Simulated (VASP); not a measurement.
A VASP 6.6.1 single-point calculation on HfO2

INCAR

```
LCHARG = .FALSE.
NELM = 76
PREC = Accurate
ENCUT = 520
EDIFF = 1E-7
NBANDS = 18
LWAVE = .FALSE.
ICHARG = 1
NSW = 0
LASPH = .TRUE.
GGA = PE
IBRION = -1
SIGMA = 0.02
LREAL = .FALSE.
ISIF = 2
ISMEAR = -1
```

KPOINTS

```
KPOINTS created by Atomic Simulation Environment
0
Gamma
8 8 8
0 0 0
```

POSCAR

```
Hf O
 1.0000000000000000
     0.0762758250000000    2.5548744979000002    2.5548744979000002
     2.5548744979000002    0.0762758250000000    2.5548744979000002
     2.5548744979000002    2.5548744979000002    0.0762758250000000
 Hf  O
   1   2
Cartesian
 -0.0000000000000000 -0.0000000000000000 -0.0000000000000000
  1.2864181250828457  1.2864181250828457  1.2864181250828457
  3.8996066957171540  3.8996066957171540  3.8996066957171536
```

The recommended PBE PAW datasets give the neutral cell 22 valence electrons.

Command

```
mpirun -np 1 vasp_std
```

**Question.** How does this run end, and what does it give?

**Answer.** It converged. Results: gap between bands v and c on the k mesh 3.87 eV; least direct gap on the k mesh 3.87 eV; pressure 6.6 GPa. Band v is the last that the valence electrons fill when counted band by band, and c is the next.

OSZICAR

```
N       E                     dE             d eps       ncg     rms          rms(c)
DAV:   1     0.914395590471E+02    0.91440E+02   -0.12624E+04  2340   0.121E+03
DAV:   2    -0.319456894587E+02   -0.12339E+03   -0.11988E+03  2988   0.290E+02
DAV:   3    -0.359194673307E+02   -0.39738E+01   -0.39586E+01  2716   0.458E+01
DAV:   4    -0.359425171463E+02   -0.23050E-01   -0.23044E-01  2870   0.386E+00
DAV:   5    -0.359426563616E+02   -0.13922E-03   -0.13921E-03  2600   0.279E-01    0.505E+01
DAV:   6    -0.303290255155E+02    0.56136E+01   -0.19800E+01  2390   0.325E+01    0.431E+01
DAV:   7    -0.302452077699E+02    0.83818E-01   -0.65254E-01  2674   0.668E+00    0.296E+01
DAV:   8    -0.302317108400E+02    0.13497E-01   -0.24754E-01  2552   0.462E+00    0.932E+00
DAV:   9    -0.302126701414E+02    0.19041E-01   -0.60704E-02  2464   0.205E+00    0.263E+00
DAV:  10    -0.302127809868E+02   -0.11085E-03   -0.30977E-03  2628   0.430E-01    0.216E-01
DAV:  11    -0.302128306306E+02   -0.49644E-04   -0.15770E-04  2780   0.111E-01    0.196E-01
DAV:  12    -0.302128411651E+02   -0.10535E-04   -0.31980E-05  2558   0.383E-02    0.121E-02
DAV:  13    -0.302128420697E+02   -0.90457E-06   -0.14388E-06  2788   0.914E-03    0.240E-03
DAV:  14    -0.302128423287E+02   -0.25903E-06   -0.13920E-07  2584   0.264E-03    0.588E-03
DAV:  15    -0.302128422658E+02    0.62871E-07   -0.57770E-09  1612   0.570E-04
   1 F= -.30212842E+02 E0= -.30212842E+02  d E =-.856673E-12
```

One setting is odd (density file missing or never updated), but here it hardly changes the result.

On sound settings PBE gives a gap of 3.87 eV on its mesh and a pressure of 6.6 GPa for the intended cell. This run's energy (σ→0) differs from it by 0 meV an atom.

Timing: the VASP run behind this (3 atoms in its input) needed 32 s of wall time on one MPI rank of Intel Xeon Platinum 8488C. The host was shared with other jobs, which can slow a run.
